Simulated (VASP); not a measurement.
The input files of a VASP run:

### POSCAR
```
YN
1
    0.0000000000     2.4888000000     2.4888000000
    2.4888000000     0.0000000000     2.4888000000
    2.4888000000     2.4888000000     0.0000000000
Y N
1 1
Direct
  0.0000000000   0.0000000000   0.0000000000
  0.5000000000   0.5000000000   0.5000000000
```

**INCAR**
```
SYSTEM = YN
PREC = Accurate
ENCUT = 520
EDIFF = 1E-6
NELM = 100
ALGO = Normal
LREAL = .FALSE.
LASPH = .TRUE.
ISMEAR = 0
SIGMA = 0.05
GGA = PE
LMAXMIX = 4
LWAVE = .FALSE.
LCHARG = .FALSE.
ISIF = 2
IBRION = 0
NSW = 3
TEBEG = 300
```

File KPOINTS:
```
Automatic mesh
0
Gamma
7 7 7
0 0 0
```

POTCAR, in this order: Y_sv N (PBE.64 set). Program: vasp_std.

The resulting files:

### Question
Read input and log: which fault does this run have?
A. a line-mode KPOINTS file was used for a self-consistent run
B. molecular dynamics (IBRION = 0) was asked for without POTIM
C. LEPSILON was set with a meta-GGA
D. NSW = 0, so the ions never move

### Answer
B, molecular dynamics (IBRION = 0) was asked for without POTIM. VASP stops with an error: Fatal error! IBRION=0, but no entry for POTIM on file INCAR. MUST be specified! ----> I REFUSE TO CONTINUE WITH THIS SICK JOB ... BYE!!! <----

To mend it, set POTIM to the time step in fs (1 to 2 fs suits most solids). The plain static run on this cell (PBE GGA, plane waves, VASP's PBE PAW potentials (set 64)) converges, and its OSZICAR ends with
```
   1 F= -.18198195E+02 E0= -.18198195E+02  d E =-.125896E-08
```

The compound is YN in the rock salt structure. The cell was not relaxed at this level.
